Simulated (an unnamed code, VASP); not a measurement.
# One calculation of BaOsF3, two programs

POSCAR

```
BaOsF3
1.0
    4.0750628200      0.0000000000      0.0000000000
    0.0000000000      4.0750628200      0.0000000000
    0.0000000000      0.0000000000      4.0750628200
Os Ba F
1 1 3
Direct
    0.0000000000      0.0000000000      0.0000000000
    0.5000000000      0.5000000000      0.5000000000
    0.5000000000      0.0000000000      0.0000000000
    0.0000000000      0.5000000000      0.0000000000
    0.0000000000      0.0000000000      0.5000000000
```

The input INCAR.step1:

```
PREC = Accurate
ENCUT = 520
ISMEAR = 0
SIGMA = 0.0264
LREAL = F
LASPH = T
NELM = 150
ISPIN = 2
MAGMOM = 0.2 0.2 0.2 0.2 0.2
LMAXMIX = 4
NBANDS = 32
GGA = PE
ALGO = Normal
EDIFF = 1E-4
LWAVE = T
LCHARG = F
```

File INCAR.step2:

```
PREC = Accurate
ENCUT = 520
EDIFF = 1E-7
ISMEAR = 0
SIGMA = 0.0264
LREAL = F
LASPH = T
NELM = 150
ALGO = Normal
ISIF = 2
LWAVE = F
LCHARG = F
ISPIN = 2
MAGMOM = 0.2 0.2 0.2 0.2 0.2
LORBIT = 11
LMAXMIX = 4
METAGGA = R2SCAN
LMIXTAU = T
NBANDS = 32
ISTART = 1
```

File KPOINTS:

```
regular mesh
0
Gamma
  5 5 5
```

Input for the unnamed code:

```yaml
crystal:
  lattice:
    - [4.07506282, 0.0, 0.0]
    - [0.0, 4.07506282, 0.0]
    - [0.0, 0.0, 4.07506282]
  atoms:
    - { symbol: Os, position: [0.0, 0.0, 0.0], spin: 0.2 }
    - { symbol: Ba, position: [0.5, 0.5, 0.5], spin: 0.2 }
    - { symbol: F, position: [0.5, 0.0, 0.0], spin: 0.2 }
    - { symbol: F, position: [0.0, 0.5, 0.0], spin: 0.2 }
    - { symbol: F, position: [0.0, 0.0, 0.5], spin: 0.2 }
  symmetry: { tolerance: 0.0003 }
kpoints:
  mp_grid: { grid: [5, 5, 5], shift: [0, 0, 0] }
magnetization:
  spin_polarized: true
scf:
  occupations: { method: gaussian, width: 0.0264 }
hamiltonian:
  pseudopotentials: { kind: paw }
  xc: r2scan
basis:
  ecutwfc: 500
  ecutrho_ratio: 12
output:
  forces: true
  stress: true
  eigenvalues: true
```

The cell was built by a generator and needn't be a form met in nature.

Alike in both runs: task single point; functional r2SCAN; k mesh 5 × 5 × 5; occupations gaussian, width 0.0264 eV; collinear spin.

```csv
,VASP,unnamed code
version,VASP 6.6.1,unnamed code
potentials or method,"VASP PAW PBE potentials, release 64 (Os, Ba_sv, F)",PAW plane waves
plane-wave cutoff (eV),520,500
valence electrons in the cell,39,47
```

The unnamed code gave:

| Item | Value |
| --- | --- |
| gap on the k mesh at the Fermi level (eV) | none |
| net moment per atom (μB) | 0.04 |
| size of the moment on the site where the two differ most (μB) | 0.15 |

Which values does VASP return?

gap on the k mesh at the Fermi level (eV): none; net moment per atom (μB): 0.04; size of the moment on the site where the two differ most (μB): 0.23.

Site moments also hang on the region over which each program counts them. A gap of «none» marks a metal or a gap that the smearing closes. The two sets of potentials don't hold the same shells in valence. The unnamed code warned: «stability_check_not_made».

 Spin-orbit coupling is left out, which matters for the levels of Ba, Os.
